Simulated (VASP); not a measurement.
Wanted: the native input for a VASP 6.6.1 run.

* Task: single point
* Functional: LDA
* Potentials or basis: VASP PAW LDA potentials, release 64 (Se, F, Cu)
* Cutoff: 520 eV
* k mesh: 4 × 4 × 4
* Occupations: gaussian, width 0.05 eV
* Spin: no spin polarisation
* Dipole correction: no
* Further INCAR settings: ALGO = Fast; EDIFF = 1e-06; NBANDS = 31

The structure of Cu3SeF lies in POSCAR:

```
Cu3SeF
1.0
    4.0947561653      0.0000000000      0.0000000000
    0.0000000000      4.0947561653      0.0000000000
    0.0000000000      0.0000000000      4.0947561653
Se F Cu
1 1 3
Direct
    0.0000000000      0.0000000000      0.0000000000
    0.5000000000      0.5000000000      0.5000000000
    0.5000000000      0.5000000000      0.0000000000
    0.5000000000      0.0000000000      0.5000000000
    0.0000000000      0.5000000000      0.5000000000
```

The cell comes from a database or a generator and needn't be the stable form of this composition.

The input as run:

INCAR

```
SYSTEM = Cu3SeF
ALGO = Fast
EDIFF = 1E-6
ENCUT = 520
GGA = CA
ISIF = 2
ISMEAR = 0
LASPH = .True.
LCHARG = .True.
LELF = .True.
LREAL = .False.
LVHAR = .True.
LWAVE = .False.
NBANDS = 31
NELM = 100
PREC = Accurate
SIGMA = 0.05
```

KPOINTS

```
k-points
0
Gamma
  4 4 4
  0 0 0
```

Potentials or basis: VASP PAW LDA potentials, release 64 (Se, F, Cu).

Command:

```console
$ cat potpaw_LDA.64/Se/POTCAR potpaw_LDA.64/F/POTCAR potpaw_LDA.64/Cu/POTCAR > POTCAR
$ mpirun -np 1 vasp_std > vasp.out
```

Results of the run:

```yaml
Pressure: -2.6 GPa
Band_gap_on_the_k_mesh: none (metal or under the smearing width)
```

Caveat: the k mesh is coarse (spacing up to 0.38 Å⁻¹), so the values aren't converged; the run has no spin polarisation; semilocal functionals often make such compounds metallic where correlation or magnetic order opens a gap, which also shifts bond lengths.

Wall time 21 s on 1 thread of Intel(R) Xeon(R) Platinum 8488C (Sapphire Rapids), on a shared host, peak memory 0.15 GiB.
